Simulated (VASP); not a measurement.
```
NbC
1.0
    0.00000     2.27308     2.27308
    2.27308     0.00000     2.27308
    2.27308     2.27308     0.00000
Nb C
1 1
Direct
  0.00000   0.00000   0.00000
  0.50000   0.50000   0.50000
```

All values below come from RPBE GGA, VASP's PBE PAW potentials (set 64) (plane waves; VASP 6.6.1). Numerical set-up: 520 eV cut-off, 14×14×14 Γ-centred mesh, first-order Methfessel-Paxton smearing of 0.10 eV, potentials Nb_sv C.

**Question.** Give the stress tensor in GPa (positive for a compressed cell).

**Answer.** 
```
-8.06   0.00   0.00
 0.00  -8.06   0.00
 0.00   0.00  -8.06
```
The pressure is its mean diagonal, -8.06 GPa.

The compound is NbC in the rock salt structure. This cell is one point of a volume scan, at 1.03 of the reference volume. The electron count is odd and the run is not spin-polarised, which forces a metal.
